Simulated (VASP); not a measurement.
# Lu3Pd (Pm-3m) in VASP: further runs

Lu3Pd is run at these levels: LDA; tasks: single point.

Program: VASP 6.6.1. These are calculated values, not measurements. Logs are shortened: lines on timing, memory, paths and dates and some standing lists are left out, and cuts for length are marked.

## 1. The cell of the first run

It takes space group Pm-3m (No. 221, cubic). The conventional cell has a = 4.426 Å, b = 4.426 Å, c = 4.426 Å, α = 90.00°, β = 90.00°, γ = 90.00°. Pd (site symmetry m-3m) has 12 Lu at 3.13 Å within 4.1 Å. Lu (site symmetry 4/mmm) has 4 Pd at 3.13 Å and 8 Lu at 3.13 Å within 4.1 Å.

## 2. Single point, LDA

INCAR reads:

```
SYSTEM = Lu3Pd
ALGO = Normal
EDIFF = 1E-7
ENCUT = 520
GGA = CA
ISIF = 2
ISMEAR = -1
LASPH = .True.
LCHARG = .False.
LREAL = .False.
LWAVE = .False.
NBANDS = 50
NELM = 60
PREC = Accurate
SIGMA = 0.1
```

KPOINTS reads:

```
k-points
0
Gamma
  5 5 5
  0 0 0
```

POSCAR reads:

```
Lu3Pd
1.0
    4.4257226278      0.0000000000      0.0000000000
    0.0000000000      4.4257226278      0.0000000000
    0.0000000000      0.0000000000      4.4257226278
Pd Lu
1 3
Direct
    0.0000000000      0.0000000000      0.0000000000
    0.0000000000      0.5000000000      0.5000000000
    0.5000000000      0.0000000000      0.5000000000
    0.5000000000      0.5000000000      0.0000000000
```

Potentials or basis: VASP PAW PBE potentials, release 64 (Pd, Lu).

Launch:

```console
$ cat potpaw_PBE.64/Pd/POTCAR potpaw_PBE.64/Lu/POTCAR > POTCAR
$ mpirun -np 1 vasp_std > vasp.out
```

OUTCAR:

```text
SYSTEM = Lu3Pd
   EDIFF = 1E-7
   ENCUT = 520
   GGA = CA
   ISIF = 2
   ISMEAR = -1
   LASPH = .True.
   LREAL = .False.
   NELM = 60
   PREC = Accurate

 ion  position               nearest neighbor table
   1  0.000  0.000  0.000-   2 3.13   3 3.13   4 3.13   2 3.13   3 3.13   2 3.13   4 3.13   2 3.13
                             3 3.13   4 3.13   3 3.13   4 3.13
   2  0.000  0.500  0.500-   1 3.13   3 3.13   4 3.13   1 3.13   4 3.13   1 3.13   3 3.13   1 3.13
                             3 3.13   4 3.13   4 3.13   3 3.13
   3  0.500  0.000  0.500-   1 3.13   2 3.13   4 3.13   1 3.13   4 3.13   2 3.13   4 3.13   4 3.13
                             1 3.13   2 3.13   1 3.13   2 3.13
   4  0.500  0.500  0.000-   1 3.13   2 3.13   3 3.13   2 3.13   3 3.13   1 3.13   3 3.13   3 3.13
                             1 3.13   2 3.13   2 3.13   1 3.13

  LATTYP: Found a simple cubic cell.
 ALAT       =     4.4257226278

  Lattice vectors:

 A1 = (   4.4257226278,   0.0000000000,   0.0000000000)
 A2 = (   0.0000000000,   4.4257226278,   0.0000000000)
 A3 = (   0.0000000000,   0.0000000000,   4.4257226278)

Analysis of symmetry for initial positions (statically):
=====================================================================
 Subroutine PRICEL returns:
 Original cell was already a primitive cell.

 Routine SETGRP: Setting up the symmetry group for a
 simple cubic supercell.

 Subroutine GETGRP returns: Found 48 space group operations
 (whereof 48 operations were pure point group operations)
 out of a pool of 48 trial point group operations.

The static configuration has the point symmetry O_h .

Analysis of symmetry for dynamics (positions and initial velocities):
=====================================================================
 Subroutine PRICEL returns:
 Original cell was already a primitive cell.

 Routine SETGRP: Setting up the symmetry group for a
 simple cubic supercell.

 Subroutine GETGRP returns: Found 48 space group operations
 (whereof 48 operations were pure point group operations)
 out of a pool of 48 trial point group operations.

The dynamic configuration has the point symmetry O_h .

 Subroutine INISYM returns: Found 48 space group operations
 (whereof 48 operations are pure point group operations),
 and found     1 'primitive' translations

----------------------------------------------------------------------------------------

                                     Primitive cell

  volume of cell :      86.6867

  direct lattice vectors                    reciprocal lattice vectors
     4.425722628  0.000000000  0.000000000     0.225951801  0.000000000  0.000000000
     0.000000000  4.425722628  0.000000000     0.000000000  0.225951801  0.000000000
     0.000000000  0.000000000  4.425722628     0.000000000  0.000000000  0.225951801

  length of vectors
     4.425722628  4.425722628  4.425722628     0.225951801  0.225951801  0.225951801

  position of ions in fractional coordinates (direct lattice)
     0.000000000  0.000000000  0.000000000
     0.000000000  0.500000000  0.500000000
     0.500000000  0.000000000  0.500000000
     0.500000000  0.500000000  0.000000000

  ion indices of the primitive-cell ions
   primitive index   ion index
                 1           1
                 2           2
                 3           3
                 4           4

----------------------------------------------------------------------------------------

 KPOINTS: k-points

Automatic generation of k-mesh.
 Grid dimensions read from file:
 generate k-points for:    5    5    5

 Generating k-lattice:

  Cartesian coordinates                     Fractional coordinates (reciprocal lattice)
     0.045190360  0.000000000  0.000000000     0.200000000  0.000000000  0.000000000
     0.000000000  0.045190360  0.000000000     0.000000000  0.200000000  0.000000000
     0.000000000  0.000000000  0.045190360     0.000000000  0.000000000  0.200000000

  Length of vectors
     0.045190360  0.045190360  0.045190360

  Shift w.r.t. Gamma in fractional coordinates (k-lattice)
     0.000000000  0.000000000  0.000000000

 Subroutine IBZKPT returns following result:
 ===========================================

 Found     10 irreducible k-points:

 Following reciprocal coordinates:
            Coordinates               Weight
  0.000000  0.000000  0.000000      1.000000
  0.200000  0.000000  0.000000      6.000000
  0.400000  0.000000  0.000000      6.000000
  0.200000  0.200000  0.000000     12.000000
  0.400000  0.200000  0.000000     24.000000
  0.400000  0.400000  0.000000     12.000000
  0.200000  0.200000  0.200000      8.000000
  0.400000  0.200000  0.200000     24.000000
  0.400000  0.400000  0.200000     24.000000
  0.400000  0.400000  0.400000      8.000000
   k-points           NKPTS =     10   k-points in BZ     NKDIM =     10   number of bands    NBANDS=     50
   number of dos      NEDOS =    301   number of ions     NIONS =      4
   total plane-waves  NPLWV =  46656
   dimension x,y,z NGX =    36 NGY =   36 NGZ =   36
   dimension x,y,z NGXF=    72 NGYF=   72 NGZF=   72
   ions per type =               1   3
   NGX,Y,Z   is equivalent  to a cutoff of  13.52, 13.52, 13.52 a.u.
   NGXF,Y,Z  is equivalent  to a cutoff of  27.05, 27.05, 27.05 a.u.
 SYSTEM =  Lu3Pd
   PREC   = accura    normal or accurate (medium, high low for compatibility)
   ISTART =      0    job   : 0-new  1-cont  2-samecut
   ICHARG =      2    charge: 1-file 2-atom 10-const
   ISPIN  =      1    spin polarized calculation?
   LNONCOLLINEAR =      F non collinear calculations
   LSORBIT =      F    spin-orbit coupling
   LASPH  =      T    aspherical Exc in radial PAW
   ENCUT  =  520.0 eV  38.22 Ry    6.18 a.u.   8.23  8.23  8.23*2*pi/ulx,y,z
   NELM   =     60;   NELMIN=  2; NELMDL= -5     # of ELM steps
   EDIFF  = 0.1E-06   stopping-criterion for ELM
   LREAL  =      F    real-space projection
   EDIFFG = 0.1E-05   stopping-criterion for IOM
   NSW    =      0    number of steps for IOM
   IBRION =     -1    ionic relax: 0-MD 1-quasi-New 2-CG
   NFREE  =      0    steps in history (QN), initial steepest desc. (CG)
   ISIF   =      2    stress and relaxation
   ISYM   =      2    0-nonsym 1-usesym 2-fastsym
   POTIM  = 0.5000    time-step for ionic-motion
   TEBEG  =    0.0;   TEEND  =   0.0 temperature during run
   PSTRESS=    0.0 pullay stress
   NELECT =      85.0000    total number of electrons
   NUPDOWN=      -1.0000    fix difference up-down
   EMIN   =  10.00;   EMAX   =-10.00  energy-range for DOS
   EFERMI =   0.00;   METHOD = LEGACY
   ISMEAR =    -1;   SIGMA  =   0.10  broadening in eV -4-tet -1-fermi 0-gaus
   EFERMI_NEDOS =   21; number of points for ismear=-14 and -15
   IALGO  =     38    algorithm
   IMIX   =      4    mixing-type and parameters
     AMIX     =   0.40;   BMIX     =  1.00
     AMIX_MAG =   1.60;   BMIX_MAG =  1.00
  volume/ion in A,a.u.               =      21.67       146.25
  Fermi-wavevector in a.u.,A,eV,Ry     =   1.626411  3.073471 35.990301  2.645212
  Thomas-Fermi vector in A             =   2.719375
   LORBIT       =      0    0 simple, 1 ext, 2 COOP (PROOUT), +10 PAW based schemes
   GGA     = CA    functional components
   LHFCALC =     F    Hartree Fock is set to
   AEXX    =    0.0000 exact exchange contribution
   IVDW    =     0    specifies the selected vdW correction
   LEPSILON=     F    determine dielectric tensor
   LRPA    =     F    only Hartree local field effects (RPA)
 non-spin polarized calculation
  energy-cutoff  :      520.00
  volume of cell :       86.69
 maximum number of plane-waves:      2340
 NGX is ok and might be reduce to    36
   NGX = 17   NGY = 17   NGZ = 17

 number of electron      84.9999965 magnetization

 Free energy of the ion-electron system (eV)
  ---------------------------------------------------
  ext. energy  EPLUGINS =         0.00000000
  ---------------------------------------------------
  free energy    TOTEN  =       -23.10994059 eV

  energy without entropy =      -22.96520393  energy(sigma->0) =      -23.03757226

 E-fermi :   4.0754     XC(G=0): -12.2520

 val. band max:        4.0714631944   @ k =   0.2000   0.0000   0.0000
 cond. band min:       4.0792115669   @ k =   0.4000   0.0000   0.0000
 fundamental gap:      0.0077483725
 Fermi energy:         4.0754118601

 k-point     1 :       0.0000    0.0000    0.0000
  band No.  band energies     occupation
      1     -51.7522      2.00000
      2     -51.6389      2.00000
      3     -51.6389      2.00000
      4     -23.0452      2.00000
      5     -23.0452      2.00000
      6     -23.0452      2.00000
[... 42 lines left out ...]
     49       8.9916      0.00000
     50       8.9916      0.00000

 k-point     2 :       0.2000    0.0000    0.0000
  band No.  band energies     occupation
      1     -51.7427      2.00000
      2     -51.6484      2.00000
      3     -51.6388      2.00000
      4     -23.0020      2.00000
      5     -23.0020      2.00000
      6     -22.9771      2.00000
[... 42 lines left out ...]
     49       8.6897      0.00000
     50       9.2435      0.00000

 k-point     3 :       0.4000    0.0000    0.0000
  band No.  band energies     occupation
      1     -51.7206      2.00000
      2     -51.6704      2.00000
      3     -51.6387      2.00000
      4     -22.9128      2.00000
      5     -22.9128      2.00000
      6     -22.7878      2.00000
[... 42 lines left out ...]
     49       7.2336      0.00000
     50       8.3084      0.00000

 k-point     4 :       0.2000    0.2000    0.0000
  band No.  band energies     occupation
      1     -51.7339      2.00000
      2     -51.6519      2.00000
      3     -51.6440      2.00000
      4     -23.0351      2.00000
      5     -22.9569      2.00000
      6     -22.8563      2.00000
[... 257 lines left out ...]
 k-point     9 :       0.4000    0.4000    0.2000
  band No.  band energies     occupation
      1     -51.6916      2.00000
      2     -51.6727      2.00000
      3     -51.6646      2.00000
      4     -23.1665      2.00000
      5     -22.9135      2.00000
      6     -22.7852      2.00000
[... 42 lines left out ...]
     49       7.1807      0.00000
     50       8.2980      0.00000

 k-point    10 :       0.4000    0.4000    0.4000
  band No.  band energies     occupation
      1     -51.6834      2.00000
      2     -51.6726      2.00000
      3     -51.6726      2.00000
      4     -23.3095      2.00000
      5     -22.9155      2.00000
      6     -22.9072      2.00000
[... 42 lines left out ...]
     49       6.4191      0.00000
     50       8.5165      0.00000

------------------------ aborting loop because EDIFF is reached ----------------------------------------

  FORCE on cell =-STRESS in cart. coord.  units (eV):
  Direction    XX          YY          ZZ          XY          YZ          ZX
  --------------------------------------------------------------------------------------
  -------------------------------------------------------------------------------------
  Total        0.2235678      0.2235678      0.2235678      0.0000000      0.0000000     -0.0000000
  in kB        4.1320653      4.1320653      4.1320653      0.0000000      0.0000000     -0.0000000
  external PRESSURE =       4.1320653 kB  Pullay stress =       0.0000000 kB

 VOLUME and BASIS-vectors are now :
 -----------------------------------------------------------------------------
  energy-cutoff  :      520.00
  volume of cell :       86.69
      direct lattice vectors                 reciprocal lattice vectors
     4.425722628  0.000000000  0.000000000     0.225951801  0.000000000  0.000000000
     0.000000000  4.425722628  0.000000000     0.000000000  0.225951801  0.000000000
     0.000000000  0.000000000  4.425722628     0.000000000  0.000000000  0.225951801

 POSITION                                       TOTAL-FORCE (eV/Angst)
 -----------------------------------------------------------------------------------
      0.00000      0.00000      0.00000         0.000000      0.000000      0.000000
      0.00000      2.21286      2.21286         0.000000      0.000000      0.000000
      2.21286      0.00000      2.21286         0.000000      0.000000      0.000000
      2.21286      2.21286      0.00000         0.000000      0.000000      0.000000
 -----------------------------------------------------------------------------------
    total drift:                                0.000000      0.000000      0.000000

  FREE ENERGIE OF THE ION-ELECTRON SYSTEM (eV)
  ---------------------------------------------------
  free  energy   TOTEN  =       -23.1099405892 eV

  energy  without entropy=      -22.9652039328  energy(sigma->0) =      -23.03757226
```

It took 51 s on 1 thread of Intel Xeon Platinum 8488C (Sapphire Rapids), shared host; peak memory 0.2 GiB.

Results:

```
Free energy : -23.1099 eV
Pressure    : 0.4 GPa
```

Levels at points of the mesh, in eV from the Fermi level:
```csv
k point,band 38,band 39,band 40,band 41,band 42,band 43,band 44,band 45,band 46,band 47
"(0.00, 0.00, 0.00)",-3.54,-3.54,-3.26,0.08,0.08,0.08,0.71,0.71,2.85,2.85
```

Caveat: the PAW data sets were made with another functional, which shifts forces and pressure a little; spin-orbit coupling is left out, which moves the levels of the heavy elements.

## 3. Single point, LDA

This run uses another cell than the first one, of 21.45 Å³/atom, 0.990 times its volume.

INCAR reads:

```
SYSTEM = Lu3Pd
ALGO = Normal ; EDIFF = 1E-7
ENCUT = 520 ; GGA = CA
ISIF = 2 ; ISMEAR = -1
LASPH = .TRUE. ; LCHARG = .FALSE.
LREAL = .FALSE. ; LWAVE = .FALSE.
NBANDS = 50 ; NELM = 100
PREC = Accurate ; SIGMA = 0.1
```

KPOINTS reads:

```
k-points
0
G
  6 6 6
  0 0 0
```

POSCAR reads:

```
Lu3Pd
1.0
    4.4109207693      0.0000000000      0.0000000000
    0.0000000000      4.4109207693      0.0000000000
    0.0000000000      0.0000000000      4.4109207693
Pd Lu
1 3
Direct
    0.0000000000      0.0000000000      0.0000000000
    0.0000000000      0.5000000000      0.5000000000
    0.5000000000      0.0000000000      0.5000000000
    0.5000000000      0.5000000000      0.0000000000
```

Potentials or basis: VASP PAW PBE potentials, release 64 (Pd, Lu).

Launch:

```console
$ cat potpaw_PBE.64/Pd/POTCAR potpaw_PBE.64/Lu/POTCAR > POTCAR
$ mpirun -np 1 vasp_std > vasp.out
```

Run time: 89 s. Hardware: 1 thread of Intel Xeon Platinum 8488C (Sapphire Rapids), shared host; peak memory 0.22 GiB.

The run converged. Its results:

```yaml
Free_energy: -23.0989 eV
Pressure: 1.0 GPa
```

Levels at points of the mesh, in eV from the Fermi level:
```
           k point  band 40  band 41  band 42  band 43  band 44  band 45
(0.00, 0.00, 0.00)    -3.29     0.07     0.07     0.07     0.69     0.69
(0.50, 0.00, 0.00)    -2.46    -1.62    -0.19    -0.07    -0.07     2.01
(0.50, 0.50, 0.00)    -2.51    -2.51    -0.93    -0.27     0.38     0.51
(0.50, 0.50, 0.50)    -0.91    -0.91    -0.91     0.82     0.82     0.82
```

Caveat: the PAW data sets were made with another functional, which shifts forces and pressure a little; spin-orbit coupling is left out, which moves the levels of the heavy elements.

## 4. Single point, LDA

INCAR reads:

```
SYSTEM = Lu3Pd
PREC = Accurate
ENCUT = 520
EDIFF = 1E-6
ISMEAR = -1
SIGMA = 0.1
LREAL = .FALSE.
LASPH = .TRUE.
NELM = 60
ALGO = Normal
ISIF = 2
LWAVE = .FALSE.
LCHARG = .FALSE.
GGA = CA
NBANDS = 50
```

KPOINTS reads:

```
Automatic mesh
0
G
  6 6 6
  0 0 0
```

POSCAR reads:

```
Lu3Pd
1.0
    4.4257226278      0.0000000000      0.0000000000
    0.0000000000      4.4257226278      0.0000000000
    0.0000000000      0.0000000000      4.4257226278
Pd Lu
1 3
Direct
    0.0000000000      0.0000000000      0.0000000000
    0.0000000000      0.5000000000      0.5000000000
    0.5000000000      0.0000000000      0.5000000000
    0.5000000000      0.5000000000      0.0000000000
```

Launch:

```console
$ cat potpaw_PBE.64/Pd/POTCAR potpaw_PBE.64/Lu/POTCAR > POTCAR
$ mpirun -np 1 vasp_std > vasp.out
```

Run time: 86 s. Hardware: 1 thread of Intel Xeon Platinum 8488C (Sapphire Rapids), shared host; peak memory 0.23 GiB.

Results (log left out):

```yaml
Free_energy: -23.1028 eV
Pressure: 0.4 GPa
```

Levels at points of the mesh, in eV from the Fermi level:
```tsv
k point	band 39	band 40	band 41	band 42	band 43	band 44	band 45	band 46
(0.00, 0.00, 0.00)	-3.57	-3.25	0.07	0.07	0.07	0.69	0.69	2.84
(0.50, 0.00, 0.00)	-3.02	-2.44	-1.59	-0.18	-0.07	-0.07	1.99	1.99
(0.50, 0.50, 0.00)	-2.58	-2.51	-2.51	-0.95	-0.26	0.37	0.51	0.51
(0.50, 0.50, 0.50)	-2.84	-0.90	-0.90	-0.90	0.79	0.79	0.79	1.51
```

Caveat: the PAW data sets were made with another functional, which shifts forces and pressure a little; spin-orbit coupling is left out, which moves the levels of the heavy elements.

## 5. The runs side by side

```tsv
cell	k mesh	gap on the mesh (eV)	pressure (GPa)
a = 4.426 Å, 4 atoms	5 × 5 × 5	none	0.4
a = 4.411 Å, 4 atoms	6 × 6 × 6	none	1.0
a = 4.426 Å, 4 atoms	6 × 6 × 6	none	0.4
```

Alike in all rows: task single point; level LDA; potentials or basis VASP PAW PBE potentials, release 64 (Pd, Lu); no spin polarisation; cutoff (eV) 520; smearing fermi-dirac 0.1 eV.

Caveats: the PAW data sets were made with another functional, which shifts forces and pressure a little; spin-orbit coupling is left out, which moves the levels of the heavy elements.

Total energies depend on the potentials used, so only differences within one code and one set of settings carry meaning.
